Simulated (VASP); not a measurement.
VASP runs on CsSnI3 (space group Pm-3m) share one base input (HSE06 screened hybrid, plane waves, VASP's PBE PAW potentials (set 64)) and change the settings named in each case.

File POSCAR:
```
CsSnI3
1
    6.1762210000     0.0000000000     0.0000000000
    0.0000000000     6.1762210000     0.0000000000
    0.0000000000     0.0000000000     6.1762210000
Cs Sn I
1 1 3
Direct
  0.5000000000   0.5000000000   0.5000000000
  0.0000000000   0.0000000000   0.0000000000
  0.5000000000   0.0000000000   0.0000000000
  0.0000000000   0.5000000000   0.0000000000
  0.0000000000   0.0000000000   0.5000000000
```

File KPOINTS:
```
Automatic mesh
0
gamma
  3 3 3
```

INCAR:
```
! general
SYSTEM    =  CsSnI3
PREC      =  Accurate
ENCUT     =  300
LREAL     =  .FALSE.   ! projection in real space or not
LASPH     =  .TRUE.   ! aspherical one-centre terms
ISYM      =  3

! electronic loop
EDIFF     =  1E-6
NELM      =  100
ALGO      =  Normal
LMAXMIX   =  4

! smearing
ISMEAR    =  -1   ! Fermi-Dirac
SIGMA     =  0.02   ! width (eV)

! functional
GGA       =  PE
LHFCALC   =  .TRUE.
AEXX      =  0.25
HFSCREEN  =  0.2
PRECFOCK  =  Fast

! ions
ISIF      =  2

! output
LWAVE     =  .FALSE.
LCHARG    =  .FALSE.
```

POTCAR, in this order: Cs_sv Sn_d I (PBE.64 set). Program: vasp_std.

```
change                                                                           E(σ→0) (eV/atom)  pressure (GPa)
-------------------------------------------------------------------------------  ----------------  --------------
base run                                                                                  -3.3822            0.03
AEXX removed, HFSCREEN removed, ISYM removed, LHFCALC removed, PRECFOCK removed           -2.8410            0.46
HFRCUT = -1, HFSCREEN removed                                                             -3.6978           -0.04
KPOINTS 1×1×1 Γ-centred mesh                                                              -4.1701           -1.24
KPOINTS 2×2×2 Γ-centred mesh                                                              -3.1532             ___
KPOINTS 4×4×4 Γ-centred mesh                                                              -3.3272            0.63
ENCUT = 210                                                                               -3.3771           -1.09
ENCUT = 345                                                                               -3.3831            0.04
KPOINTS 3×3×3 Γ-centred mesh shifted by (0.5, 0.5, 0.5)                                   -3.2957            0.94
EDIFF = 1E-10                                                                             -3.3822            0.03
```

**Question.** Complete the blanks.

**Answer.** 
- KPOINTS 2×2×2 Γ-centred mesh, pressure (GPa): 1.98

The 3×3×3 mesh of the base run isn't converged: going to 4×4×4 moves the pressure from 0.03 to 0.63 GPa, more than going from HSE06 to PBE does, so the pressures don't rank the functionals. Energies of different potentials or functionals have different zeros.  Unless said otherwise, spin-orbit coupling is left out, though it shifts the bands of the heavy elements here.

Left out are runs that ran out of time, are held back, or changed the cell or the kind of run, fixed moments of cells without a moment, rows past the twelfth, gaps on odd meshes, pressures of charged cells and columns that move by less than the noise.

The structure comes from a computed database's CsSnI3 entry; how it stands against other phases isn't given here. The cell was not relaxed at this level, its lattice was scaled by up to 2.5 %.
